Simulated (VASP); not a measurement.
Output of a VASP run:

**OSZICAR**
```
       N       E                     dE             d eps       ncg     rms          rms(c)
DAV:   1     0.151297195899E+03    0.15130E+03   -0.10628E+04   280   0.149E+03
DAV:   2     0.749795273578E+01   -0.14380E+03   -0.14213E+03   292   0.379E+02
DAV:   3    -0.549487951969E+01   -0.12993E+02   -0.12331E+02   370   0.103E+02
DAV:   4    -0.575121152626E+01   -0.25633E+00   -0.25611E+00   340   0.152E+01
DAV:   5    -0.575577677371E+01   -0.45652E-02   -0.45649E-02   368   0.212E+00    0.380E+00
DAV:   6    -0.471544475760E+01    0.10403E+01   -0.25794E+00   288   0.762E+00    0.292E+00
DAV:   7    -0.465653960667E+01    0.58905E-01   -0.27066E-01   292   0.286E+00    0.226E+00
DAV:   8    -0.464867775272E+01    0.78619E-02   -0.34025E-02   286   0.198E+00    0.786E-01
DAV:   9    -0.464852745352E+01    0.15030E-03   -0.89761E-04   382   0.249E-01    0.495E-01
DAV:  10    -0.464845263783E+01    0.74816E-04   -0.10138E-03   280   0.351E-01    0.414E-02
DAV:  11    -0.464844982422E+01    0.28136E-05   -0.75408E-05   322   0.722E-02    0.147E-02
DAV:  12    -0.464845221057E+01   -0.23863E-05   -0.65996E-06   280   0.450E-02    0.987E-03
DAV:  13    -0.464845252723E+01   -0.31665E-06   -0.63140E-07   254   0.925E-03
   1 F= -.46484525E+01 E0= -.46484525E+01  d E =-.464845E+01
       N       E                     dE             d eps       ncg     rms          rms(c)
DAV:   1    -0.468578628752E+01   -0.37334E-01   -0.83849E-01   340   0.162E+01    0.125E+00
DAV:   2    -0.465916803892E+01    0.26618E-01   -0.46188E-02   340   0.266E+00    0.555E-01
DAV:   3    -0.465341771046E+01    0.57503E-02   -0.92872E-03   322   0.145E+00    0.232E-01
DAV:   4    -0.465265753521E+01    0.76018E-03   -0.36529E-04   394   0.165E-01    0.844E-02
DAV:   5    -0.465256680636E+01    0.90729E-04   -0.28710E-05   292   0.525E-02    0.387E-02
DAV:   6    -0.465256313810E+01    0.36683E-05   -0.22049E-06   224   0.261E-02    0.256E-02
DAV:   7    -0.465256192610E+01    0.12120E-05   -0.18007E-06   202   0.157E-02    0.511E-03
DAV:   8    -0.465256218922E+01   -0.26312E-06   -0.19066E-07   158   0.570E-03
   2 F= -.46525622E+01 E0= -.46525622E+01  d E =-.410966E-02
       N       E                     dE             d eps       ncg     rms          rms(c)
DAV:   1    -0.466472647243E+01   -0.12165E-01   -0.28919E-01   340   0.941E+00    0.740E-01
DAV:   2    -0.465546741841E+01    0.92591E-02   -0.16237E-02   340   0.156E+00    0.326E-01
DAV:   3    -0.465349133354E+01    0.19761E-02   -0.31777E-03   322   0.842E-01    0.138E-01
DAV:   4    -0.465321986591E+01    0.27147E-03   -0.12740E-04   388   0.986E-02    0.493E-02
DAV:   5    -0.465318760715E+01    0.32259E-04   -0.10378E-05   298   0.314E-02    0.227E-02
DAV:   6    -0.465318605888E+01    0.15483E-05   -0.76614E-07   152   0.154E-02    0.150E-02
DAV:   7    -0.465318550332E+01    0.55556E-06   -0.71397E-07   158   0.923E-03
   3 F= -.46531855E+01 E0= -.46531855E+01  d E =-.473298E-02
```

OUTCAR:
```
------------------------ aborting loop because EDIFF is reached ----------------------------------------
  FORCE on cell =-STRESS in cart. coord.  units (eV):
  Direction    XX          YY          ZZ          XY          YZ          ZX
  --------------------------------------------------------------------------------------
  Total        0.0016632      0.0016632      0.0016632     -0.0000000     -0.0000000      0.0000000
  in kB        0.0373787      0.0373787      0.0373787     -0.0000000     -0.0000000      0.0000000
  external PRESSURE =       0.0373787 kB  Pullay stress =       0.0000000 kB
  volume of cell :       71.29
      direct lattice vectors                 reciprocal lattice vectors
     0.000000000  3.291054203  3.291054203    -0.151927002  0.151927002  0.151927002
     3.291054203  0.000000000  3.291054203     0.151927002 -0.151927002  0.151927002
     3.291054203  3.291054203 -0.000000000     0.151927002  0.151927002 -0.151927002
 POSITION                                       TOTAL-FORCE (eV/Angst)
 -----------------------------------------------------------------------------------
      1.64553      1.64553      1.64553        -0.000000     -0.000000      0.000000
      4.93658      4.93658      4.93658         0.000000      0.000000     -0.000000
      0.00000      0.00000      0.00000         0.000000      0.000000      0.000000
 -----------------------------------------------------------------------------------
    total drift:                                0.000000      0.000000      0.000000
  FREE ENERGIE OF THE ION-ELECTRON SYSTEM (eV)
  ---------------------------------------------------
  free  energy   TOTEN  =        -4.6531855033 eV

  energy  without entropy=       -4.6531855033  energy(sigma->0) =       -4.65318550

 reached required accuracy - stopping structural energy minimisation
```
(Selected blocks of OUTCAR.)

### POSCAR
```
Na2S
1
    0.0000000000     3.2613232811     3.2613232811
    3.2613232811    -0.0000000000     3.2613232811
    3.2613232811     3.2613232811     0.0000000000
Na S
2 1
Direct
  0.2500000000   0.2500000000   0.2500000000
  0.7500000000   0.7500000000   0.7500000000
  1.0000000000   1.0000000000   1.0000000000
```

Question: Write an INCAR and KPOINTS that could have produced this output.

Answer: This is not unique; one that fits is the input of the run itself, vdW-DF2, plane waves, VASP's PBE PAW potentials (set 64).

### INCAR
```
# general
SYSTEM    =  Na2S
PREC      =  Accurate
ENCUT     =  520
LREAL     =  .FALSE.
LASPH     =  .TRUE.

# electronic loop
EDIFF     =  1E-6
NELM      =  100
ALGO      =  Normal

# smearing
ISMEAR    =  0
SIGMA     =  0.05

# functional
GGA       =  ML
LUSE_VDW  =  .TRUE.
AGGAC     =  0.0
ZAB_VDW   =  -1.8867

# ions
IBRION    =  2
NSW       =  60
ISIF      =  3
EDIFFG    =  -0.02

# output
LWAVE     =  .FALSE.
LCHARG    =  .FALSE.
```

**KPOINTS**
```
kpoints
0
gamma
  5 5 5
```

POTCAR, in this order: Na_pv S (PBE.64 set). Program: vasp_std.

Energy and stress use the plane-wave basis of the starting cell.

The compound is Na2S in the antifluorite structure. This run relaxes it. Symmetry was kept, so distortions that lower it aren't found. The start is the result of an earlier pass.
